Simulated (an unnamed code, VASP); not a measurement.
# Cross-check of SrCoS3 between VASP and the unnamed code, part 2 of 2

Aim: how closely do two programs agree when they are given the same cell, functional and k mesh? The cell is generated by rule, not measured, and may not be a known phase. The cell is taken from a series of runs on this material, whose earlier steps may have relaxed, scaled, displaced or heated it; both programs get it as it stands.

VASP 6.6.1 and the unnamed code.

So far: The structure; the unnamed code: relaxation of cell and atoms, PBEsol.

## (3) VASP: relaxation of cell and atoms, PBEsol

Level of this step: VASP Kohn-Sham DFT of a periodic cell, PBEsol, VASP PAW PBE potentials, recommended, no spin polarisation; plane waves and PAW (Sr_sv, Co, S); invented cell (VASP).

The same cell, functional, mesh and smearing now go to VASP, with its own data sets.

Lines of VASP's logs that name or quote its potential files are left out.

INCAR reads:

```
SYSTEM = SrCoS3
PREC = Accurate
ENCUT = 600
EDIFF = 1E-7
ISMEAR = -1
SIGMA = 0.02
LREAL = .FALSE.
LASPH = .TRUE.
NELM = 60
ALGO = Normal
ISIF = 3
LWAVE = .FALSE.
LCHARG = .FALSE.
GGA = PS
IBRION = 2
NSW = 100
EDIFFG = -0.01
```

POSCAR reads:

```
SrCoS3
1.0
    4.9302000000      0.0000000000      0.0000000000
    0.0000000000      4.9302000000      0.0000000000
    0.0000000000      0.0000000000      4.9302000000
Sr Co S
1 1 3
Direct
    0.0000000000      0.0000000000      0.0000000000
    0.5000000000      0.5000000000      0.5000000000
    0.5000000000      0.5000000000      0.0000000000
    0.5000000000      0.0000000000      0.5000000000
    0.0000000000      0.5000000000      0.5000000000
```

KPOINTS reads:

```
Automatic mesh
0
G
  4 4 4
  0 0 0
```

Potentials, in the order of the species: Sr_sv, Co and S (PBE family, release 64).

On the command line:

```sh
> mpirun -np 1 vasp_std > vasp.out
```

Numbers of over 12 decimals in the logs are rounded to 6 here.

The program printed:

```text
[banner, memory and clock lines left out]
POSCAR found type information on POSCAR SrCoS
 POSCAR found :  3 types and       5 ions
|                                                                             |
|                                                                             |
|     You enforced a specific xc type in the INCAR file but a different       |
|     [... a line on the potential file left out ...]
|     I HOPE YOU KNOW WHAT YOU ARE DOING!                                     |
|                                                                             |

 LDA part: xc-table for (Slater+PW92), standard interpolation
 POSCAR, INCAR and KPOINTS ok, starting setup
 FFT: planning ... GRIDC
 FFT: planning ... GRID_SOFT
 FFT: planning ... GRID
 WAVECAR not read
 entering main loop
N       E                     dE             d eps       ncg     rms          rms(c)
DAV:   1     0.292848862536E+03    0.29285E+03   -0.17676E+04   440   0.174E+03
DAV:   2     0.112733816104E+02   -0.28158E+03   -0.27604E+03   452   0.355E+02
DAV:   3    -0.278618141795E+02   -0.39135E+02   -0.37413E+02   658   0.122E+02
DAV:   4    -0.302487675017E+02   -0.23870E+01   -0.22952E+01   720   0.256E+01
DAV:   5    -0.303252715040E+02   -0.76504E-01   -0.76481E-01   642   0.513E+00    0.224E+01
DAV:   6    -0.580435467949E+02   -0.27718E+02   -0.11623E+02   512   0.150E+02    0.595E+01
DAV:   7    -0.304967487204E+02    0.27547E+02   -0.39378E+01   488   0.107E+02    0.213E+01
DAV:   8    -0.253098650953E+02    0.51869E+01   -0.16111E+01   636   0.734E+01    0.105E+01
DAV:   9    -0.266964064170E+02   -0.13865E+01   -0.39640E+00   584   0.358E+01    0.132E+01
DAV:  10    -0.253376942785E+02    0.13587E+01   -0.13055E+00   594   0.194E+01    0.750E+00
DAV:  11    -0.251688986494E+02    0.16880E+00   -0.24107E-01   690   0.407E+00    0.517E+00
DAV:  12    -0.251560005062E+02    0.12898E-01   -0.10800E-02   580   0.721E-01    0.489E+00
DAV:  13    -0.250670922471E+02    0.88908E-01   -0.63766E-01   530   0.106E+01    0.260E+00
DAV:  14    -0.250460576343E+02    0.21035E-01   -0.34707E-02   536   0.170E+00    0.185E+00
[...]
DAV:  18    -0.250274741308E+02    0.12349E-02   -0.11518E-03   670   0.368E-01    0.279E-01
DAV:  19    -0.250272290305E+02    0.24510E-03   -0.10102E-04   682   0.131E-01    0.184E-01
DAV:  20    -0.250270559176E+02    0.17311E-03   -0.25557E-04   570   0.309E-01    0.487E-02
DAV:  21    -0.250270454154E+02    0.10502E-04   -0.35883E-05   588   0.618E-02    0.181E-02
DAV:  22    -0.250270449924E+02    0.42301E-06   -0.19583E-06   578   0.717E-03    0.114E-02
DAV:  23    -0.250270447685E+02    0.22385E-06   -0.39067E-07   404   0.104E-02    0.781E-03
DAV:  24    -0.250270446540E+02    0.11452E-06   -0.39162E-07   438   0.878E-03    0.507E-03
DAV:  25    -0.250270447226E+02   -0.68619E-07   -0.10358E-07   318   0.382E-03
   1 F= -.25027045E+02 E0= -.25014442E+02  d E =-.250270E+02
       N       E                     dE             d eps       ncg     rms          rms(c)
DAV:   1    -0.526390012827E+02   -0.27612E+02   -0.45892E+02   482   0.242E+02    0.643E+01
DAV:   2    -0.730210168914E+02   -0.20382E+02   -0.37744E+02   504   0.244E+02    0.807E+01
DAV:   3    -0.292327165488E+02    0.43788E+02   -0.11595E+02   516   0.157E+02    0.229E+01
DAV:   4    -0.303310277715E+02   -0.10983E+01   -0.44753E+01   638   0.108E+02    0.229E+01
DAV:   5    -0.267291033204E+02    0.36019E+01   -0.13506E+01   626   0.481E+01    0.145E+01
DAV:   6    -0.265123410710E+02    0.21676E+00   -0.17823E+00   668   0.199E+01    0.102E+01
DAV:   7    -0.268715547582E+02   -0.35921E+00   -0.17529E+00   692   0.217E+01    0.697E+00
DAV:   8    -0.264475533263E+02    0.42400E+00   -0.86996E-01   574   0.178E+01    0.157E+00
DAV:   9    -0.264584272049E+02   -0.10874E-01   -0.95594E-02   548   0.187E+00    0.113E+00
DAV:  10    -0.264820812351E+02   -0.23654E-01   -0.10013E-01   556   0.501E+00    0.201E+00
DAV:  11    -0.264592649360E+02    0.22816E-01   -0.23811E-02   602   0.284E+00    0.528E-01
DAV:  12    -0.264590855474E+02    0.17939E-03   -0.62294E-03   688   0.115E+00    0.366E-01
DAV:  13    -0.264585624802E+02    0.52307E-03   -0.83117E-04   672   0.373E-01    0.207E-01
DAV:  14    -0.264585186772E+02    0.43803E-04   -0.25935E-04   654   0.154E-01    0.108E-01
DAV:  15    -0.264585088860E+02    0.97912E-05   -0.15131E-04   618   0.116E-01    0.763E-02
DAV:  16    -0.264584983542E+02    0.10532E-04   -0.11053E-05   630   0.479E-02    0.373E-02
DAV:  17    -0.264584960153E+02    0.23390E-05   -0.32459E-06   666   0.236E-02    0.189E-02
DAV:  18    -0.264584957946E+02    0.22068E-06   -0.62368E-07   582   0.530E-03    0.947E-03
DAV:  19    -0.264584955179E+02    0.27664E-06   -0.25487E-07   390   0.937E-03    0.293E-03
DAV:  20    -0.264584955149E+02    0.30009E-08   -0.66077E-08   274   0.160E-03
   2 F= -.26458496E+02 E0= -.26448822E+02  d E =-.143145E+01
       N       E                     dE             d eps       ncg     rms          rms(c)
DAV:   1    -0.266666844619E+02   -0.20819E+00   -0.28157E+00   494   0.200E+01    0.462E+00
DAV:   2    -0.292373196271E+02   -0.25706E+01   -0.14426E+01   544   0.529E+01    0.148E+01
DAV:   3    -0.264727053652E+02    0.27646E+01   -0.36627E+00   532   0.300E+01    0.115E+00
DAV:   4    -0.264826226774E+02   -0.99173E-02   -0.27254E-01   552   0.326E+00    0.139E+00
DAV:   5    -0.264736840328E+02    0.89386E-02   -0.33125E-02   712   0.266E+00    0.461E-01
DAV:   6    -0.264749192511E+02   -0.12352E-02   -0.65099E-03   688   0.123E+00    0.533E-01
DAV:   7    -0.264738048537E+02    0.11144E-02   -0.28075E-03   698   0.873E-01    0.933E-02
DAV:   8    -0.264737888792E+02    0.15974E-04   -0.26275E-04   654   0.104E-01    0.505E-02
DAV:   9    -0.264737870780E+02    0.18012E-05   -0.12624E-05   680   0.258E-02    0.278E-02
DAV:  10    -0.264737872149E+02   -0.13692E-06   -0.10320E-06   572   0.634E-03    0.174E-02
DAV:  11    -0.264737857242E+02    0.14908E-05   -0.16523E-06   502   0.237E-02    0.261E-03
DAV:  12    -0.264737857955E+02   -0.71327E-07   -0.11002E-07   324   0.339E-03
   3 F= -.26473786E+02 E0= -.26463629E+02  d E =-.144674E+01
[... lines that VASP prints between these steps are left out, but for these:]
 reached required accuracy - stopping structural energy minimisation
```

OUTCAR, selected parts (step 3):

```text
 ion  position               nearest neighbor table
   1  0.000  0.000  0.000-   3 3.49   4 3.49   5 3.49   4 3.49   5 3.49   3 3.49   5 3.49   5 3.49
                             3 3.49   4 3.49   4 3.49   3 3.49
   2  0.500  0.500  0.500-   3 2.47   4 2.47   5 2.47   3 2.47   4 2.47   5 2.47
   3  0.500  0.500  0.000-   2 2.47   2 2.47   1 3.49   1 3.49   1 3.49   1 3.49
   4  0.500  0.000  0.500-   2 2.47   2 2.47   1 3.49   1 3.49   1 3.49   1 3.49
   5  0.000  0.500  0.500-   2 2.47   2 2.47   1 3.49   1 3.49   1 3.49   1 3.49

----------------------------------------------------------------------------------------

  volume of cell :     119.8377

  direct lattice vectors                    reciprocal lattice vectors
     4.930200000  0.000000000  0.000000000     0.202831528  0.000000000  0.000000000
     0.000000000  4.930200000  0.000000000     0.000000000  0.202831528  0.000000000
     0.000000000  0.000000000  4.930200000     0.000000000  0.000000000  0.202831528

 Following reciprocal coordinates:
            Coordinates               Weight
  0.000000  0.000000  0.000000      1.000000
  0.250000  0.000000  0.000000      6.000000
  0.500000  0.000000  0.000000      3.000000
  0.250000  0.250000  0.000000     12.000000
  0.500000  0.250000  0.000000     12.000000
  0.500000  0.500000  0.000000      3.000000
  0.250000  0.250000  0.250000      8.000000
  0.500000  0.250000  0.250000     12.000000
  0.500000  0.500000  0.250000      6.000000
  0.500000  0.500000  0.500000      1.000000
   k-points           NKPTS =     10   k-points in BZ     NKDIM =     10   number of bands    NBANDS=     22
   number of dos      NEDOS =    301   number of ions     NIONS =      5
   total plane-waves  NPLWV =  64000
   dimension x,y,z NGX =    40 NGY =   40 NGZ =   40
[...]
21       5.3829      0.50605
     22       7.8254      0.00000

 k-point     2 :       0.2500    0.0000    0.0000
  band No.  band energies     occupation
      1     -28.9019      2.00000
      2     -11.0866      2.00000
      3     -10.9465      2.00000
      4     -10.9465      2.00000
      5      -8.3787      2.00000
      6      -6.5015      2.00000
      7      -6.1892      2.00000
      8       0.5389      2.00000
      9       0.8224      2.00000
     10       0.8224      2.00000
     11       2.8222      2.00000
     12       2.8222      2.00000
     13       3.4801      2.00000
     14       3.5416      2.00000
     15       3.7438      2.00000
     16       4.5842      2.00000
     17       4.6501      2.00000
     18       4.6501      2.00000
     19       5.4069      0.18525
     20       5.4069      0.18524
     21       5.7724      0.00000
     22       8.9584      0.00000

 k-point     3 :       0.5000    0.0000    0.0000
  band No.  band energies     occupation
      1     -28.9003      2.00000
      2     -11.2016      2.00000
      3     -10.9386      2.00000
      4     -10.9386      2.00000
      5      -7.7471      2.00000
      6      -7.0512      2.00000
      7      -6.1490      2.00000
      8       0.6185      2.00000
      9       1.0089      2.00000
     10       1.0089      2.00000
     11       2.2294      2.00000
     12       2.2294      2.00000
     13       2.5840      2.00000
     14       2.9819      2.00000
     15       3.7669      2.00000
     16       4.5948      2.00000
     17       4.7110      2.00000
     18       4.7110      2.00000
     19       5.4877      0.00359
     20       5.4877      0.00359
     21       6.0328      0.00000
     22       9.9930      0.00000

 k-point     4 :       0.2500    0.2500    0.0000
  band No.  band energies     occupation
      1     -28.9003      2.00000
      2     -11.0802      2.00000
      3     -11.0267      2.00000
      4     -10.9389      2.00000
      5      -8.0699      2.00000
      6      -6.5026      2.00000
      7      -6.3759      2.00000
      8       0.0640      2.00000
      9       0.9903      2.00000
     10       1.1596      2.00000
     11       1.6341      2.00000
     12       2.5507      2.00000
     13       3.2445      2.00000
     14       3.4498      2.00000
     15       3.7536      2.00000
     16       4.5936      2.00000
     17       4.7606      2.00000
     18       5.0111      2.00000
     19       5.0984      2.00000
     20       5.3393      1.49916
     21       6.9853      0.00000
     22       9.4350      0.00000

------------------------ aborting loop because EDIFF is reached ----------------------------------------

  FORCE on cell =-STRESS in cart. coord.  units (eV):
  Direction    XX          YY          ZZ          XY          YZ          ZX
  --------------------------------------------------------------------------------------
  augment   106.18911   106.18911   106.18911     0.00000    -0.00000     0.00000
  -------------------------------------------------------------------------------------
  Total        0.0303665      0.0303665      0.0303665      0.0000000      0.0000000     -0.0000000
  in kB        0.5311427      0.5311427      0.5311427      0.0000000      0.0000000     -0.0000000
  external PRESSURE =       0.5311427 kB  Pullay stress =       0.0000000 kB

 VOLUME and BASIS-vectors are now :
 -----------------------------------------------------------------------------
  energy-cutoff  :      600.00
  volume of cell :       91.60
      direct lattice vectors                 reciprocal lattice vectors
     4.507802409  0.000000000 -0.000000000     0.221837585 -0.000000000 -0.000000000
     0.000000000  4.507802409 -0.000000000    -0.000000000  0.221837585 -0.000000000
     0.000000000  0.000000000  4.507802409     0.000000000  0.000000000  0.221837585

 POSITION                                       TOTAL-FORCE (eV/Angst)
 -----------------------------------------------------------------------------------
      0.00000      0.00000      0.00000        -0.000000      0.000000      0.000000
      2.25390      2.25390      2.25390         0.000000     -0.000000      0.000000
      2.25390      2.25390     -0.00000         0.000000      0.000000      0.000000
      2.25390      0.00000      2.25390         0.000000      0.000000      0.000000
      0.00000      2.25390      2.25390        -0.000000      0.000000      0.000000
 -----------------------------------------------------------------------------------
    total drift:                               -0.000000      0.000000     -0.000000

  FREE ENERGIE OF THE ION-ELECTRON SYSTEM (eV)
  ---------------------------------------------------
  free  energy   TOTEN  =       -26.4737857955 eV

  energy  without entropy=      -26.4534728794  energy(sigma->0) =      -26.46362934

 reached required accuracy - stopping structural energy minimisation

[... 6 further parts left out ...]
```

CONTCAR:

```
SrCoS3
   1.00000000000000
     4.5078024091461382    0.0000000000000000   -0.0000000000000000
     0.0000000000000000    4.5078024091461382   -0.0000000000000000
     0.0000000000000000    0.0000000000000000    4.5078024091461382
  Sr              Co              S
     1     1     3
Direct
     0.0000000000000000    0.0000000000000000    0.0000000000000000
     0.5000000000000000    0.5000000000000000    0.5000000000000000
     0.5000000000000000    0.5000000000000000    0.0000000000000000
     0.5000000000000000    0.0000000000000000    0.5000000000000000
     0.0000000000000000    0.5000000000000000    0.5000000000000000
```

This run has no spin polarisation, so a moment on Co, if there is one, isn't seen. Its electron count is odd, so without a moment it is a metal by construction.

## (4) Side by side

Known differences besides the potentials themselves: the data sets hold 45 valence electrons in the unnamed code (on its default PAW (the set named soft_2) files) and 37 in VASP; the cutoff is 420 eV in the unnamed code and 600 eV in VASP; the unnamed code makes its cores anew for this functional, VASP keeps those of its PBE data sets; the unnamed code adds a Pulay correction to the stress that steers its cell, VASP none. Total energies have different zeros and are not compared.

The two programs side by side:

| quantity | unnamed code | VASP | difference |
| --- | --- | --- | --- |
| volume (Å³) | 91.55 | 91.60 | -0.06 % |
| edge a after relaxation, in the typed setting (Å) | 4.507 | 4.508 | -0.02 % |

## (5) Results

```
difference in volume (relaxation of cell and atoms, PBEsol) : -0.056 %
```

**Reading.** The difference in volume is -0.056 % (relaxation of cell and atoms, PBEsol), within the 1.2 % picked in this series as the mark of a large difference, as far as the stopping tolerances let one tell. The data sets hold unlike numbers of valence electrons (45 in the unnamed code and 37 in VASP), so part of the differences may come from the potentials. Such differences can come from data sets, numerical settings and the points named under the comparisons, not from the functional's error against experiment.

[Lines on the potential files, build, host, timing and source positions are cut from VASP's logs without a mark.]

[Logs are printed without paths, hosts, clocks, repeated set-up lines and the standing remarks that a program may print on its own settings, such as how far it seeks lower states.]

[Hosts, paths, dates, database ids (printed as entryN), source tags and the programs' standing remarks are cut or masked in the printed files.]

[VASP runs that did not converge can be left out without a line of their own.]
